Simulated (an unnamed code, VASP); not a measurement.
# Mo (Mo(111)): VASP beside the unnamed code

Aim: how closely do two programs agree when they are given the same cell, functional and k mesh?

Main program and level: unnamed code; plane waves, with VASP 6.6.1 beside it; single point at PBEsol.

## (1) Starting point

The cell holds 11 atoms: 11 Mo. Its edges and angles: a = 4.415 Å, b = 4.415 Å, c = 24.011 Å, α = 90.0°, β = 90.0°, γ = 60.0°. It derives from Mo. As first built, before any earlier steps moved the atoms (in the runner's words): 11 layers of bcc Mo, cut at this functional's lattice. Vacuum lies along c.

## (2) the unnamed code: single point, PBEsol

The unnamed code runs on its default PAW (the set named soft_2) files.

A single point gives forces, pressure and levels at one fixed geometry, so differences don't come from the geometry; what else differs is listed under the comparison.

Input file input.yaml:

```yaml
crystal:
  lattice:
    - [4.4146963334, 0.0, 0.0]
    - [2.2073481667, 3.8232391747, 0.0]
    - [0.0, 0.0, 24.0114611551]
  atoms:
    - { symbol: Mo, position: [0.66666667, 0.66666667, 0.3239230224] }
    - { symbol: Mo, position: [0.0, 0.0, 0.3537025747] }
    - { symbol: Mo, position: [0.33333333, 0.33333333, 0.3815685114] }
    - { symbol: Mo, position: [0.66666667, 0.66666667, 0.4244830647] }
    - { symbol: Mo, position: [0.0, 0.0, 0.4615502165] }
    - { symbol: Mo, position: [0.33333333, 0.33333333, 0.5] }
    - { symbol: Mo, position: [0.66666667, 0.66666667, 0.5384497835] }
    - { symbol: Mo, position: [0.0, 0.0, 0.5755169353] }
    - { symbol: Mo, position: [0.33333333, 0.33333333, 0.6184314886] }
    - { symbol: Mo, position: [0.66666667, 0.66666667, 0.6462974253] }
    - { symbol: Mo, position: [0.0, 0.0, 0.6760769776] }
hamiltonian:
  xc: pbesol
  pseudopotentials: { kind: paw }
kpoints:
  mp_grid: { grid: [9, 9, 1] }
scf:
  occupations: { method: methfessel_paxton, width: 0.15 }
  n_extra_bands: 6
efield:
  axis: 3
  dipole_correction: true
  ramp_width: 0.04
output:
  forces: true
  eigenvalues: true
  write_density: true
  write_potential: true
  elf: true
  volumetric_format: npy
```

Run with:

```
$ dft run input.yaml --threads 4 --pin off --max-ram 9216MiB --backend cpu --events-out ev --progress --plain --runs-dir out
```

Numbers of over 12 decimals in the logs are rounded to 6 here.

Output:

```text
scf.n_extra_bands = 6 over 77 filled bands (N_el = 154.0): the run solves 83 bands
Engine: dft, aarch64-unknown-linux-gnu
Pseudopotentials: kind: paw
Pseudopotential: Mo, paw, valence charge 14, recommended cutoff 420 eV (normal), Mo.paw
Functional definition: PBEsol
  exchange = pbesol_x
  correlation = pbesol_c
Crystal: 11 atoms, lattice volume = 405.276 Å³
Basis set: ecut = 420 eV, 7983 PW (Γ), exchange–correlation on 60×60×324 points (8 copies of the dense FFT grid, shifted against one another)
Bands: 83, of which v1, the nominal top of the filled ones, is band 77 counted from 1 (76 counted from 0)
Symmetry: 6 space group operations
k-points: 12 of 81 (time reversal used)
Non-local potential: Mo, projectors of the file, l = 0: 3, l = 1: 2, l = 2: 2, l = 3: 1
PAW form: soft (Blöchl's): semilocal exchange-correlation on the pseudo side does not see the compensation charge
PAW frozen core: Mo, regenerated for the run's functional, and the local potential with it (the file was generated under x = pbe(κ = 0.804, μ = 0.219515), c = pbe(β = 0.066725))
PAW one-centre angular grid: Mo, 590 points (default); XC on 64 Gauss nodes
Initial density: superposition of atomic densities (neutral atoms: chi_scale 0, normalization atom), corrected by the library's trained network
Initial wavefunctions: pseudopotential atomic-orbital guess
Functional: x = pbesol(κ = 0.804, μ = 0.123457), c = pbesol(β = 0.046)
SCF iter   1: F=—  HF=-53865.162306 eV  |F-HF|=—  |Δ(HF+E_count)|=         —  Δρ=8.04e-3  dr2=1.59e0  ethr=1.77e-3  p=0.000 e·Å  D=2.01e-13 V/Å  ΔV_dip=-0.00 eV  dr2_dipole=2.73e-9  V_vac-E_F(+/−)=3.88/3.88 eV  ⟨swp⟩=8.3  Hψ=5024  notcnv=0
efield: sawtooth ramp at fractional position 0.9800 (placed from the atoms, in the widest stretch of the axis that holds none; the zero of the levels goes with the place), width 0.0400; the density the first Hamiltonian is built on has a dipole p = 0.000 e·Å; the dipole correction subtracts the counter field D = 2.01e-13 V/Å, which shifts the + side's vacuum level by -0.00 eV against the − side's; the planar-averaged density in the ramp window peaks in size at 7.3e-6 e/Å³
preconditioner: auto → LDOS  [metal: Δε(μ)=0.068 eV  Ē_g=3.416 eV  σ=0.150 eV  W_gap=0.37  n_scr=94 (ndim 8)  ℏωp=15.0 eV  f_vac=0.518  D(μ)=5.89/eV (n_scr^D=12)  β→1.0]
SCF iter   2: F=—  HF=-53865.328597 eV  |F-HF|=—  |Δ(HF+E_count)|=   1.66e-1  S|Δr|=    0.00e0  Δρ=1.38e-2  dr2=4.13e0  ethr=1.03e-3  p=-0.000 e·Å  D=-9.58e-7 V/Å  ΔV_dip=0.00 eV  dr2_dipole=3.51e-9  V_vac-E_F(+/−)=4.23/4.23 eV  ⟨swp⟩=2.7  Hψ=1707  notcnv=0  defer=1  recentre
SCF iter   3: F=—  HF=-53865.099848 eV  |F-HF|=—  |Δ(HF+E_count)|=   2.29e-1  S|Δr|=    0.00e0  Δρ=3.41e-3  dr2=2.45e-1  ethr=1.03e-3  p=-0.000 e·Å  D=-2.02e-7 V/Å  ΔV_dip=0.00 eV  dr2_dipole=2.15e-10  V_vac-E_F(+/−)=4.01/4.01 eV  ⟨swp⟩=2.3  Hψ=1661  notcnv=0  defer=1
SCF iter   4: F=—  HF=-53865.089441 eV  |F-HF|=—  |Δ(HF+E_count)|=   1.04e-2  S|Δr|=    0.00e0  Δρ=6.00e-4  dr2=3.71e-3  ethr=1.59e-4  p=-0.000 e·Å  D=-1.27e-6 V/Å  ΔV_dip=0.00 eV  dr2_dipole=2.15e-11  V_vac-E_F(+/−)=4.08/4.08 eV  ⟨swp⟩=1.8  Hψ=1234  notcnv=0
SCF iter   5: F=—  HF=-53865.089114 eV  |F-HF|=—  |Δ(HF+E_count)|=   3.27e-4  S|Δr|=    0.00e0  Δρ=1.56e-4  dr2=8.65e-5  ethr=2.41e-6  p=-0.000 e·Å  D=-1.30e-6 V/Å  ΔV_dip=0.00 eV  dr2_dipole=7.34e-10  V_vac-E_F(+/−)=4.09/4.09 eV  ⟨swp⟩=3.0  Hψ=1563  notcnv=0
SCF iter   6: F=—  HF=-53865.090229 eV  |F-HF|=—  |Δ(HF+E_count)|=   1.12e-3  S|Δr|=    0.00e0  Δρ=6.30e-5  dr2=2.37e-5  ethr=5.62e-8  p=-0.000 e·Å  D=-3.41e-8 V/Å  ΔV_dip=0.00 eV  dr2_dipole=1.52e-10  V_vac-E_F(+/−)=4.10/4.10 eV  ⟨swp⟩=2.7  Hψ=1949  notcnv=0
SCF iter   7: F=—  HF=-53865.090231 eV  |F-HF|=—  |Δ(HF+E_count)|=   2.03e-6  S|Δr|=    0.00e0  Δρ=2.28e-5  dr2=3.24e-6  ethr=1.54e-8  p=0.000 e·Å  D=1.02e-7 V/Å  ΔV_dip=-0.00 eV  dr2_dipole=1.36e-10  V_vac-E_F(+/−)=4.10/4.10 eV  ⟨swp⟩=3.2  Hψ=2053  notcnv=0
SCF iter   8: F=—  HF=-53865.090232 eV  |F-HF|=—  |Δ(HF+E_count)|=   1.16e-6  S|Δr|=    0.00e0  Δρ=7.98e-6  dr2=5.23e-7  ethr=2.10e-9  p=0.000 e·Å  D=1.25e-7 V/Å  ΔV_dip=-0.00 eV  dr2_dipole=1.49e-11  V_vac-E_F(+/−)=4.10/4.10 eV  ⟨swp⟩=2.3  Hψ=1429  notcnv=0
SCF iter   9: F=-53865.090232 eV  HF=-53865.090232 eV  |F-HF|=1.84e-8  |Δ(HF+E_count)|=   2.51e-7  S|Δr|=    0.00e0  Δρ=3.08e-6  dr2=5.11e-8  ethr=6.49e-11  p=0.000 e·Å  D=3.79e-8 V/Å  ΔV_dip=-0.00 eV  dr2_dipole=5.80e-12  V_vac-E_F(+/−)=4.10/4.10 eV  ⟨swp⟩=16.9  Hψ=9165  notcnv=0
SCF 1 converged in 9 iterations: F = -53865.090232 eV  dr2 = 5.11e-8
  greatest PAW one-centre occupation: 0.999 electrons in one spin orbital (limit 2), on the Mo atom at site 10 (counted from 0), in its partial waves of l = 0
WARN: The output density's exchange-correlation potential varies sharply where the density is thin. Do not read a vacuum level from v_tot or v_xc, or from such a field of the output density. On a cell that repeats whose density bears no net charge and no dipole along the vacuum's axis use v_es (v_loc + v_h of the components); under efield.dipole_correction with no amplitude use v_es + v_field, which holds any externa [...]
SCF converged after 9 iterations
Stability not checked: this state was not tested for a lower state beside it, because cold or Methfessel-Paxton smearing, or corrected tetrahedra, fill the levels in a way that the test cannot read (fill_not_monotonic; see scf.lower_state_search)
Free energy (F): -53865.090232 eV
Harris-Foulkes:  -53865.090232 eV  (|F-HF|=1.84e-8)
Internal energy: -53865.107706 eV  (E = F + TS)
E sigma→0 (E₀):  -53865.094601 eV
Entropy (-TS):   0.017473 eV (1.588 meV/atom)
Fermi energy:    6.532387 eV
Dipole field:    D = 0.000002 V/Å  (p = 0.000005 e·Å, saw-weighted, corrected)
Work function:   Φ+ = 4.0964 eV   Φ− = 4.0964 eV
Levels:          The Fermi level and band energies are counted from a zero that moves with the ramp; work functions are not
--- Per-component energies (eV) ---
  E_band       = -2811.706482
  E_kinetic    = 4857.887315
  E_local      = -189097.465413  (includes V_loc(G=0)·N_el)
  E_nonlocal   = 1601.140396
  E_hartree    = 91968.829508
  E_xc         = -2003.192105
  E_vxc        = -2508.872628  (∫ρ·V_xc dr)
  E_paw        = -34585.711120  (= ΣΔE_a)
  E_vpaw       = -1602.073364  (= ΣTr[D̂ρ^β])
  E_aug_tail   = 0.000445  (compensation charges beyond the density's cutoff)
  E_efield     = 0.000000  (sawtooth field / dipole correction)
  E_vefield    = 0.000000  (∫n·V_field dr)
  E_ewald      = 73391.100977
  E_core_change = 2.302293  (= ΣΔE_core)
  E_smearing   = 0.017473  (= −TS)
  E_closure    = 0.000000  (closes the sum)
  Σ components = -53865.090232   (vs F -53865.090232, Δ=0.00e0)
--- Forces (eV/Å), atoms counted from 1 ---
  atom   1  Mo     0.00000000    -0.00000000    -0.40806280
  atom   2  Mo    -0.00000000     0.00000000    -0.12864925
  atom   3  Mo    -0.00000000     0.00000000     0.00294393
  atom   4  Mo     0.00000000    -0.00000000     0.27334347
  atom   5  Mo     0.00000000     0.00000000     0.07879397
  atom   6  Mo    -0.00000000    -0.00000000    -0.00000765
  atom   7  Mo    -0.00000000     0.00000000    -0.07879379
  atom   8  Mo    -0.00000000     0.00000000    -0.27334564
  atom   9  Mo     0.00000000    -0.00000000    -0.00294047
  atom  10  Mo    -0.00000000    -0.00000000     0.12865607
  atom  11  Mo    -0.00000000     0.00000000     0.40805751
  max |Σ_I F_I| component: 4.65e-6 eV/Å
--- Band table (eV; the first three rows and the last of 12) ---
  k-point 0: bands = [... 73 lower, 5.3894, 5.4001, 5.4001, 5.5496, 7.0641, 7.7272, 7.8932, 7.8932, ... 2 higher]
  k-point 1: bands = [... 73 lower, 5.4483, 5.5480, 5.7399, 5.7778, 7.0926, 7.5895, 7.6248, 7.7290, ... 2 higher]
  k-point 2: bands = [... 73 lower, 5.8155, 5.9109, 6.2937, 6.4412, 6.9945, 7.0559, 7.2418, 7.5036, ... 2 higher]
  k-point 11: bands = [... 73 lower, 5.8967, 5.8967, 6.1751, 6.1751, 6.5036, 6.5036, 7.2025, 7.2532, ... 2 higher]
```

Wall time 17 s (4 threads of Arm Neoverse V2, shared host); peak memory 1.1 GiB; 66 s of CPU time.

The column dr2 measures how far the density is from self-consistency, as an energy; F and HF (Harris–Foulkes) agree once it is small.

(Continued in part 2 of 2.)

[Lines on the potential files, build, host, timing and source positions are cut from VASP's logs without a mark.]

[Logs are printed without paths, hosts, clocks, repeated set-up lines and the standing remarks that a program may print on its own settings, such as how far it seeks lower states.]

[Hosts, paths, dates, database ids (printed as entryN), source tags and the programs' standing remarks are cut or masked in the printed files.]
